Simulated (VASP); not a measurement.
# ZrPb2O5 in VASP: further runs

The runs below take ZrPb2O5 through single point, with PBE.

All numbers are computed with VASP 6.6.1; they aren't measurements. Logs are shortened: lines on timing, memory, paths and dates and some standing lists are left out, and cuts for length are marked.

### 1 The cell of the first run

Symmetry: I4/mmm, No. 139, tetragonal system. Conventional cell: a = 5.977 Å, b = 5.977 Å, c = 5.775 Å, α = 90.00°, β = 90.00°, γ = 90.00°. Zr (site symmetry 4/mmm) has 10 O at 2.56 to 2.89 Å and 4 Pb at 2.99 Å within 3.4 Å. Pb (site symmetry mmm) has 10 O at 2.56 to 2.99 Å and 2 Pb at 2.89 Å and 2 Zr at 2.99 Å within 3.4 Å. O (site symmetry 2/m) has 2 Zr at 2.56 Å and 4 Pb at 2.56 Å and 8 O at 2.56 to 2.99 Å within 3.4 Å. O (site symmetry 4/mmm) has 8 O at 2.56 Å and 2 Zr at 2.89 Å and 4 Pb at 2.99 Å within 3.4 Å.

The cell was generated, and may not be a known phase.

### 2 Single point, PBE

INCAR reads:

```
SYSTEM = ZrPb2O5
PREC     = Accurate       ! precision mode
ENCUT    = 600            ! plane-wave cutoff, eV
EDIFF    = 1E-6           ! SCF threshold, eV
ISMEAR   = 0              ! smearing method
SIGMA    = 0.15           ! smearing width, eV
LREAL    = .False.        ! projectors in reciprocal space
LASPH    = .True.         ! aspherical terms in the spheres
NELM     = 120            ! most SCF steps
ALGO     = Normal         ! electronic algorithm
ISIF     = 2              ! what is computed and relaxed
LWAVE    = .False.        ! write WAVECAR
LCHARG   = .False.        ! write CHGCAR
GGA      = PE             ! functional
NBANDS   = 45             ! bands
GGA_COMPAT= .False.
```

KPOINTS reads:

```
Automatic mesh
0
Gamma
  3 3 3
  0 0 0
```

POSCAR reads:

```
ZrPb2O5
1.0
   -2.8873589025      2.9885715013      2.9885875503
    2.8873589025     -2.9885715013      2.9885875503
    2.8873589025      2.9885715013     -2.9885875503
Zr Pb O
1 2 5
Direct
    0.5000000000      0.5000000000      0.0000000000
    0.0000000000      0.0000000000      0.0000000000
    0.0000000000      0.5000000000      0.5000000000
    0.0000000000      0.0000000000      0.5000000000
    0.5000000000      0.0000000000      0.0000000000
    0.5000000000      0.5000000000      0.5000000000
    0.0000000000      0.5000000000      0.0000000000
    0.5000000000      0.0000000000      0.5000000000
```

Potentials or basis: VASP PAW PBE potentials, release 64 (Zr_sv, Pb_d, O).

The run is started by

```console
$ cat potpaw_PBE.64/Zr_sv/POTCAR potpaw_PBE.64/Pb_d/POTCAR potpaw_PBE.64/O/POTCAR > POTCAR
$ mpirun -np 1 vasp_std > vasp.out
```

OUTCAR:

```text
SYSTEM = ZrPb2O5
   PREC = Accurate
   ENCUT = 600
   EDIFF = 1E-6
   ISMEAR = 0
   LREAL = .False.
   LASPH = .True.
   NELM = 120
   ISIF = 2
   GGA = PE

 ion  position               nearest neighbor table
   1  0.500  0.500  0.000-   4 2.56   5 2.56   6 2.56   7 2.56   6 2.56   5 2.56   7 2.56   4 2.56
                             8 2.89   8 2.89   3 2.99   3 2.99   2 2.99   2 2.99
   2  0.000  0.000  0.000-   4 2.56   5 2.56   6 2.56   7 2.56   4 2.56   7 2.56   5 2.56   6 2.56
                             3 2.89   3 2.89   8 2.99   8 2.99   1 2.99   1 2.99
   3  0.000  0.500  0.500-   4 2.56   5 2.56   6 2.56   7 2.56   7 2.56   4 2.56   6 2.56   5 2.56
                             2 2.89   2 2.89   1 2.99   1 2.99   8 2.99   8 2.99
   4  0.000  0.000  0.500-   1 2.56   2 2.56   3 2.56   2 2.56   3 2.56   1 2.56
   5  0.500  0.000  0.000-   1 2.56   2 2.56   3 2.56   1 2.56   2 2.56   3 2.56
   6  0.500  0.500  0.500-   1 2.56   2 2.56   3 2.56   1 2.56   3 2.56   2 2.56
   7  0.000  0.500  0.000-   1 2.56   2 2.56   3 2.56   3 2.56   2 2.56   1 2.56
   8  0.500  0.000  0.500-   1 2.89   1 2.89   2 2.99   2 2.99   3 2.99   3 2.99

  LATTYP: Found a body centered tetragonal cell.
 ALAT       =     5.9771430026
 C/A-ratio  =     0.9661334525

  Lattice vectors:

 A1 = (  -2.8873589025,   2.9885715013,  -2.9885875503)
 A2 = (  -2.8873589025,  -2.9885715013,   2.9885875503)
 A3 = (   2.8873589025,   2.9885715013,   2.9885875503)

Analysis of symmetry for initial positions (statically):
=====================================================================
 Subroutine PRICEL returns:
 Original cell was already a primitive cell.

 Routine SETGRP: Setting up the symmetry group for a
 body centered tetragonal supercell.

 Subroutine GETGRP returns: Found 16 space group operations
 (whereof  8 operations were pure point group operations)
 out of a pool of 16 trial point group operations.

The static configuration has the point symmetry D_2h.
 The point group associated with its full space group is D_4h.

Analysis of symmetry for dynamics (positions and initial velocities):
=====================================================================
 Subroutine PRICEL returns:
 Original cell was already a primitive cell.

 Routine SETGRP: Setting up the symmetry group for a
 body centered tetragonal supercell.

 Subroutine GETGRP returns: Found 16 space group operations
 (whereof  8 operations were pure point group operations)
 out of a pool of 16 trial point group operations.

The dynamic configuration has the point symmetry D_2h.
 The point group associated with its full space group is D_4h.

 Subroutine INISYM returns: Found 16 space group operations
 (whereof  8 operations are pure point group operations),
 and found     1 'primitive' translations

----------------------------------------------------------------------------------------

                                     Primitive cell

  volume of cell :     103.1550

  direct lattice vectors                    reciprocal lattice vectors
    -2.887358902  2.988571501  2.988587550     0.000000000  0.167304011  0.167303113
     2.887358902 -2.988571501  2.988587550     0.173168635  0.000000000  0.167303113
     2.887358902  2.988571501 -2.988587550     0.173168635  0.167304011  0.000000000

  length of vectors
     5.118599085  5.118599085  5.118599085     0.236602966  0.240785605  0.240786230

  position of ions in fractional coordinates (direct lattice)
     0.500000000  0.500000000  0.000000000
     0.000000000  0.000000000  0.000000000
     0.000000000  0.500000000  0.500000000
     1.000000000  1.000000000  0.500000000
     0.500000000  0.000000000  0.000000000
     0.500000000  0.500000000  0.500000000
     0.000000000  0.500000000  0.000000000
     0.500000000  0.000000000  0.500000000

  ion indices of the primitive-cell ions
   primitive index   ion index
                 1           1
                 2           2
                 3           3
                 4           4
                 5           5
                 6           6
                 7           7
                 8           8

----------------------------------------------------------------------------------------

 KPOINTS: Automatic mesh

Automatic generation of k-mesh.
 Grid dimensions read from file:
 generate k-points for:    3    3    3

 Generating k-lattice:

  Cartesian coordinates                     Fractional coordinates (reciprocal lattice)
     0.000000000  0.055768004  0.055767704     0.333333333  0.000000000 -0.000000000
     0.057722878  0.000000000  0.055767704     0.000000000  0.333333333 -0.000000000
     0.057722878  0.055768004  0.000000000     0.000000000  0.000000000  0.333333333

  Length of vectors
     0.078867655  0.080261868  0.080262077

  Shift w.r.t. Gamma in fractional coordinates (k-lattice)
     0.000000000  0.000000000  0.000000000

 Subroutine IBZKPT returns following result:
 ===========================================

 Found      6 irreducible k-points:

 Following reciprocal coordinates:
            Coordinates               Weight
  0.000000  0.000000  0.000000      1.000000
  0.333333 -0.000000  0.000000      4.000000
  0.000000  0.333333  0.000000      8.000000
  0.333333  0.333333  0.000000      8.000000
 -0.333333  0.333333  0.333333      2.000000
  0.333333 -0.333333  0.333333      4.000000
   k-points           NKPTS =      6   k-points in BZ     NKDIM =      6   number of bands    NBANDS=     45
   number of dos      NEDOS =    301   number of ions     NIONS =      8
   total plane-waves  NPLWV =  74088
   dimension x,y,z NGX =    42 NGY =   42 NGZ =   42
   dimension x,y,z NGXF=    84 NGYF=   84 NGZF=   84
   ions per type =               1   2   5
   NGX,Y,Z   is equivalent  to a cutoff of  13.64, 13.64, 13.64 a.u.
   NGXF,Y,Z  is equivalent  to a cutoff of  27.28, 27.28, 27.28 a.u.
 SYSTEM =  ZrPb2O5
   PREC   = accura    normal or accurate (medium, high low for compatibility)
   ISTART =      0    job   : 0-new  1-cont  2-samecut
   ICHARG =      2    charge: 1-file 2-atom 10-const
   ISPIN  =      1    spin polarized calculation?
   LNONCOLLINEAR =      F non collinear calculations
   LSORBIT =      F    spin-orbit coupling
   LASPH  =      T    aspherical Exc in radial PAW
   ENCUT  =  600.0 eV  44.10 Ry    6.64 a.u.  10.22 10.22 10.22*2*pi/ulx,y,z
   NELM   =    120;   NELMIN=  2; NELMDL= -5     # of ELM steps
   EDIFF  = 0.1E-05   stopping-criterion for ELM
   LREAL  =      F    real-space projection
   EDIFFG = 0.1E-04   stopping-criterion for IOM
   NSW    =      0    number of steps for IOM
   IBRION =     -1    ionic relax: 0-MD 1-quasi-New 2-CG
   NFREE  =      0    steps in history (QN), initial steepest desc. (CG)
   ISIF   =      2    stress and relaxation
   ISYM   =      2    0-nonsym 1-usesym 2-fastsym
   POTIM  = 0.5000    time-step for ionic-motion
   TEBEG  =    0.0;   TEEND  =   0.0 temperature during run
   PSTRESS=    0.0 pullay stress
   NELECT =      70.0000    total number of electrons
   NUPDOWN=      -1.0000    fix difference up-down
   EMIN   =  10.00;   EMAX   =-10.00  energy-range for DOS
   EFERMI =   0.00;   METHOD = LEGACY
   ISMEAR =     0;   SIGMA  =   0.15  broadening in eV -4-tet -1-fermi 0-gaus
   EFERMI_NEDOS =   21; number of points for ismear=-14 and -15
   IALGO  =     38    algorithm
   IMIX   =      4    mixing-type and parameters
     AMIX     =   0.40;   BMIX     =  1.00
     AMIX_MAG =   1.60;   BMIX_MAG =  1.00
  volume/ion in A,a.u.               =      12.89        87.02
  Fermi-wavevector in a.u.,A,eV,Ry     =   1.438613  2.718585 28.158726  2.069608
  Thomas-Fermi vector in A             =   2.557561
   LORBIT       =      0    0 simple, 1 ext, 2 COOP (PROOUT), +10 PAW based schemes
   GGA     = PE    functional components
   LHFCALC =     F    Hartree Fock is set to
   AEXX    =    0.0000 exact exchange contribution
   IVDW    =     0    specifies the selected vdW correction
   LEPSILON=     F    determine dielectric tensor
   LRPA    =     F    only Hartree local field effects (RPA)
 non-spin polarized calculation
 Gauss-broadening in eV      SIGMA  =   0.15
  energy-cutoff  :      600.00
  volume of cell :      103.16
 maximum number of plane-waves:      3450
 NGX is ok and might be reduce to    42
   NGX = 21   NGY = 21   NGZ = 21

 number of electron      70.0000005 magnetization

 Free energy of the ion-electron system (eV)
  ---------------------------------------------------
  ext. energy  EPLUGINS =         0.00000000
  ---------------------------------------------------
  free energy    TOTEN  =       -44.81426346 eV

  energy without entropy =      -44.72861460  energy(sigma->0) =      -44.77143903

 E-fermi :   7.4920     XC(G=0): -11.7333

 val. band max:        7.4819205287   @ k =   0.0000   0.3333   0.0000
 cond. band min:       7.5822706496   @ k =   0.3333   0.3333   0.0000
 fundamental gap:      0.1003501209
 Fermi energy:         7.4920258201

 k-point     1 :       0.0000    0.0000    0.0000
  band No.  band energies     occupation
      1     -43.4955      2.00000
      2     -21.4504      2.00000
      3     -21.4503      2.00000
      4     -21.2104      2.00000
      5     -11.1212      2.00000
      6     -10.4550      2.00000
[... 37 lines left out ...]
     44      13.6669      0.00000
     45      13.6670      0.00000

 k-point     2 :       0.3333   -0.0000    0.0000
  band No.  band energies     occupation
      1     -43.4952      2.00000
      2     -21.4708      2.00000
      3     -21.4567      2.00000
      4     -21.2164      2.00000
      5     -10.7143      2.00000
      6     -10.4158      2.00000
[... 37 lines left out ...]
     44      14.0297      0.00000
     45      14.2309      0.00000

 k-point     3 :       0.0000    0.3333    0.0000
  band No.  band energies     occupation
      1     -43.4952      2.00000
      2     -21.4637      2.00000
      3     -21.4567      2.00000
      4     -21.2173      2.00000
      5     -10.6828      2.00000
      6     -10.3229      2.00000
[... 37 lines left out ...]
     44      13.3447      0.00000
     45      14.2750      0.00000

 k-point     4 :       0.3333    0.3333    0.0000
  band No.  band energies     occupation
      1     -43.4951      2.00000
      2     -21.4703      2.00000
      3     -21.4633      2.00000
      4     -21.2204      2.00000
      5     -10.3530      2.00000
      6     -10.2755      2.00000
[... 37 lines left out ...]
     44      13.6074      0.00000
     45      13.8908      0.00000

 k-point     5 :      -0.3333    0.3333    0.3333
  band No.  band energies     occupation
      1     -43.4952      2.00000
      2     -21.4628      2.00000
      3     -21.4627      2.00000
      4     -21.2230      2.00000
      5     -10.2698      2.00000
      6     -10.0988      2.00000
[... 37 lines left out ...]
     44      11.6282      0.00000
     45      13.5339      0.00000

 k-point     6 :       0.3333   -0.3333    0.3333
  band No.  band energies     occupation
      1     -43.4951      2.00000
      2     -21.4699      2.00000
      3     -21.4629      2.00000
      4     -21.2219      2.00000
      5     -10.3356      2.00000
      6     -10.1136      2.00000
[... 37 lines left out ...]
     44      12.3738      0.00000
     45      13.5421      0.00000

------------------------ aborting loop because EDIFF is reached ----------------------------------------

  FORCE on cell =-STRESS in cart. coord.  units (eV):
  Direction    XX          YY          ZZ          XY          YZ          ZX
  --------------------------------------------------------------------------------------
  -------------------------------------------------------------------------------------
  Total        0.0719307     -0.0782656     -0.0782664      0.0000000      0.0000000      0.0000000
  in kB        1.1172090     -1.2156008     -1.2156139      0.0000000      0.0000000      0.0000000
  external PRESSURE =      -0.4380019 kB  Pullay stress =       0.0000000 kB

 VOLUME and BASIS-vectors are now :
 -----------------------------------------------------------------------------
  energy-cutoff  :      600.00
  volume of cell :      103.16
      direct lattice vectors                 reciprocal lattice vectors
    -2.887358902  2.988571501  2.988587550     0.000000000  0.167304011  0.167303113
     2.887358902 -2.988571501  2.988587550     0.173168635  0.000000000  0.167303113
     2.887358902  2.988571501 -2.988587550     0.173168635  0.167304011  0.000000000

 POSITION                                       TOTAL-FORCE (eV/Angst)
 -----------------------------------------------------------------------------------
      0.00000      0.00000      2.98859        -0.000000     -0.000000     -0.000000
      0.00000      0.00000      0.00000        -0.000000      0.000000      0.000000
      2.88736      0.00000      0.00000        -0.000000      0.000000      0.000000
      1.44368      1.49429     -1.49429         0.000000     -0.000000     -0.000000
     -1.44368      1.49429      1.49429         0.000000      0.000000      0.000000
      1.44368      1.49429      1.49429         0.000000     -0.000000      0.000000
      1.44368     -1.49429      1.49429         0.000000      0.000000     -0.000000
      0.00000      2.98857      0.00000         0.000000      0.000000      0.000000
 -----------------------------------------------------------------------------------
    total drift:                               -0.000000     -0.000000      0.000000

  FREE ENERGIE OF THE ION-ELECTRON SYSTEM (eV)
  ---------------------------------------------------
  free  energy   TOTEN  =       -44.8142634562 eV

  energy  without entropy=      -44.7286146022  energy(sigma->0) =      -44.77143903
```

Wall time 71 s (1 thread of AMD EPYC (Zen 3), shared host); peak memory 0.23 GiB.

Results:

* Free energy: -44.8143 eV
* Pressure: 0.0 GPa
* Band gap on the k mesh: zero (bands 35 and 36 overlap by 0.77 eV)

Levels at points of the mesh, in eV from the Fermi level:
```tsv
k point	band 31	band 32	band 33	band 34	band 35	band 36	band 37	band 38	band 39	band 40
(0.00, 0.00, 0.00)	-1.85	-1.81	-0.88	0.17	0.27	0.27	1.16	1.18	1.42	1.42
```

Caveat: the k points lie up to 0.50 Å⁻¹ apart, too coarse for converged energies and pressures of a metal; spin-orbit coupling is left out, which moves the levels of the heavy elements.

### 3 Single point, PBE

This run uses another cell than the first one, of 14.03 Å³/atom.

INCAR reads:

```
SYSTEM = ZrPb2O5
  PREC = Accurate
  ENCUT = 600
  EDIFF = 1E-6
  ISMEAR = 0
  SIGMA = 0.15
  LREAL = .FALSE.
  LASPH = .TRUE.
  NELM = 120
  ALGO = Normal
  ISIF = 2
  LWAVE = .FALSE.
  LCHARG = .TRUE.
  GGA = PE
  LELF = .TRUE.
  LVHAR = .TRUE.
  NBANDS = 45
  GGA_COMPAT = .FALSE.
```

KPOINTS reads:

```
Automatic mesh
0
G
  3 3 3
  0 0 0
```

POSCAR reads:

```
ZrPb2O5
1.0
   -3.1453929214      3.1798115396      2.8055256663
    3.1453929214     -3.1798115396      2.8055256663
    3.1453929214      3.1798115396     -2.8055256663
Zr Pb O
1 2 5
Direct
    0.5000000000      0.0000000000      0.5000000000
    0.7504156796      0.7504156796      0.0000000000
    0.2495843204      0.2495843204      0.0000000000
    0.0000000000      0.0000000000      0.5000000000
    0.0000000000      0.5000000000      0.0000000000
    0.5000000000      0.5000000000      0.5000000000
    0.5000000000      0.0000000000      0.0000000000
    0.0000000000      0.5000000000      0.5000000000
```

Potentials or basis: VASP PAW PBE potentials, release 64 (Zr_sv, Pb_d, O).

The run is started by

```console
$ cat potpaw_PBE.64/Zr_sv/POTCAR potpaw_PBE.64/Pb_d/POTCAR potpaw_PBE.64/O/POTCAR > POTCAR
$ mpirun -np 1 vasp_std > vasp.out
```

Wall time 4.4 min (1 thread of Intel Xeon 8481C, shared host); peak memory 0.28 GiB.

It converged, with:

```
Free energy            : -43.4770 eV
Pressure               : 0.0 GPa
Band gap on the k mesh : zero (bands 35 and 36 overlap by 0.76 eV)
```

Stress tensor (GPa, compression positive):
```
 0.41  0.00  0.00
 0.00 -0.20  0.00
 0.00  0.00 -0.25
```

Levels at points of the mesh, in eV from the Fermi level:
```tsv
k point	band 31	band 32	band 33	band 34	band 35	band 36	band 37	band 38	band 39	band 40
(0.00, 0.00, 0.00)	-1.58	-1.51	-0.67	0.01	0.22	0.23	0.83	0.85	0.91	1.04
```

Caveat: the k points lie up to 0.50 Å⁻¹ apart, too coarse for converged energies and pressures of a metal; spin-orbit coupling is left out, which moves the levels of the heavy elements.

The gap in the log of VASP goes by the Fermi energy; the results here count the filled bands.